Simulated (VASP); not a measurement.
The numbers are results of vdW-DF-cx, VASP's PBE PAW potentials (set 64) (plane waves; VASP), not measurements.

VASP ran on this input.

POSCAR:
```
CsPbCl3
1
    5.6100000000     0.0000000000     0.0000000000
    0.0000000000     5.6100000000     0.0000000000
    0.0000000000     0.0000000000     5.6100000000
Cs Pb Cl
1 1 3
Direct
  0.0000000000   0.0000000000   0.0000000000
  0.5000000000   0.5000000000   0.5000000000
  0.5000000000   0.0000000000   0.5000000000
  0.0000000000   0.5000000000   0.5000000000
  0.5000000000   0.5000000000   0.0000000000
```

### KPOINTS
```
Regular mesh
0
Gamma
 4 4 4
0 0 0
```

INCAR:
```
NELM=100   ! most electronic steps
SYSTEM=CsPbCl3
LCHARG=.FALSE.
ALGO=Normal   ! blocked Davidson
ISMEAR=0
PREC=Accurate
EDIFF=1E-6
LASPH=.TRUE.   ! aspherical one-centre terms
ISIF=3
NSW=60
IBRION=2   ! conjugate gradients
LREAL=.FALSE.   ! projection in real space or not
ENCUT=520   ! plane-wave cut-off (eV)
AGGAC=0.0
LMAXMIX=4   ! l cut-off of mixed one-centre charges
EDIFFG=-0.02   ! ionic stop
LUSE_VDW=.TRUE.
GGA=CX
LWAVE=.FALSE.
SIGMA=0.05
```

POTCAR, in this order: Cs_sv Pb_d Cl (PBE.64 set). Program: vasp_std.

Unless said otherwise, spin-orbit coupling is left out, though it shifts the bands of the heavy elements here.

Task: Estimate the energy per atom (σ→0), volume per atom, band gap (on the k-mesh).

Result: 
```json
{
 "energy per atom (σ→0)": "-1309 meV/atom",
 "band gap (on the k-mesh)": "2.00 eV",
 "volume_per_atom": "35.81 Å^3/atom"
}
```

File OSZICAR:
```
...
DAV:   1    -0.661560158756E+01   -0.73687E-01   -0.18900E+00   690   0.153E+01    0.150E+00
DAV:   2    -0.655562925024E+01    0.59972E-01   -0.13155E-01   680   0.360E+00    0.487E-01
DAV:   3    -0.654621223422E+01    0.94170E-02   -0.35862E-02   680   0.195E+00    0.217E-01
DAV:   4    -0.654596933041E+01    0.24290E-03   -0.13525E-03   780   0.330E-01    0.842E-02
DAV:   5    -0.654594163586E+01    0.27695E-04   -0.19498E-04   692   0.125E-01    0.285E-02
DAV:   6    -0.654594205879E+01   -0.42292E-06   -0.19187E-05   572   0.426E-02    0.557E-03
DAV:   7    -0.654594260645E+01   -0.54767E-06   -0.27268E-06   500   0.183E-02
   2 F= -.65459426E+01 E0= -.65459426E+01  d E =-.402740E-02
```

The compound is CsPbCl3 in the cubic perovskite structure, the ideal cubic form; the compound distorts at low or room temperature. This run relaxes it. Symmetry was kept, so distortions that lower it aren't found. The start is a generated ideal cell, not an already relaxed one.
